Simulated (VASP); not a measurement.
VASP runs on AgI (space group F-43m) share one base input (PBE GGA, plane waves, VASP's PBE PAW potentials (set 64)) and change the settings named in each case.

**POSCAR**
```
AgI
1
    0.0000000000     3.2262990000     3.2262990000
    3.2262990000     0.0000000000     3.2262990000
    3.2262990000     3.2262990000     0.0000000000
Ag I
1 1
Direct
  0.0000000000   0.0000000000   0.0000000000
  0.7500000000   0.7500000000   0.7500000000
```

**KPOINTS**
```
Automatic mesh
0
Gamma
9 9 9
0 0 0
```

**INCAR**
```
# general
SYSTEM  = AgI
PREC    = Accurate
ENCUT   = 300   # plane-wave cut-off (eV)
LREAL   = .False.   # projection in real space or not
LASPH   = .True.

# electronic loop
EDIFF   = 1E-6   # SCF stop (eV)
NELM    = 100   # most electronic steps
ALGO    = Normal   # blocked Davidson
LMAXMIX = 4

# smearing
ISMEAR  = -1   # Fermi-Dirac
SIGMA   = 0.01

# functional
GGA     = PE   # PBE

# ions
ISIF    = 2   # forces and stress, cell fixed

# output
LWAVE   = .False.
LCHARG  = .False.
```

POTCAR, in this order: Ag I (PBE.64 set). Program: vasp_std.

```csv
change,E(σ→0) (eV/atom),pressure (GPa)
base run,-2.3785,2.46
GGA = PS,(withheld),(withheld)
"GGA_COMPAT = .FALSE., LNONCOLLINEAR = .TRUE., LSORBIT = .TRUE., MAGMOM = 0.0 0.0 0.0 0.0 0.0 0.0, program vasp_ncl",(withheld),(withheld)
KPOINTS 4×4×4 Γ-centred mesh,-2.3683,2.60
```

Question: Fill in the missing entries.

Answer: 
- GGA_COMPAT = .FALSE., LNONCOLLINEAR = .TRUE., LSORBIT = .TRUE., MAGMOM = 0.0 0.0 0.0 0.0 0.0 0.0, program vasp_ncl, E(σ→0) (eV/atom): -2.4549
- GGA_COMPAT = .FALSE., LNONCOLLINEAR = .TRUE., LSORBIT = .TRUE., MAGMOM = 0.0 0.0 0.0 0.0 0.0 0.0, program vasp_ncl, pressure (GPa): 2.48
- GGA = PS, E(σ→0) (eV/atom): -2.7309
- GGA = PS, pressure (GPa): -0.15

Energies of different potentials or functionals have different zeros.

The structure comes from a computed database's AgI entry; how it stands against other phases isn't given here. The cell was not relaxed at this level, its lattice was scaled by up to 2.5 %.
